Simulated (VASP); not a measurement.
All values below come from r2SCAN meta-GGA, VASP's PBE PAW potentials (set 64) (plane waves; VASP). Each cell was relaxed at this level, without spin-orbit coupling.

**Question.** Which of these comes out without a gap?
(A) YN, Fm-3m (225)
(B) RuAl, Pm-3m (221)
(C) WS2, P6_3/mmc (194)
(D) BaZrO3, Pm-3m (221)

**Answer.** B, RuAl, Pm-3m (221). The others have gaps of 3.66 eV (BaZrO3, Pm-3m (221)), 1.36 eV (WS2, P6_3/mmc (194)), 0.60 eV (YN, Fm-3m (225)).
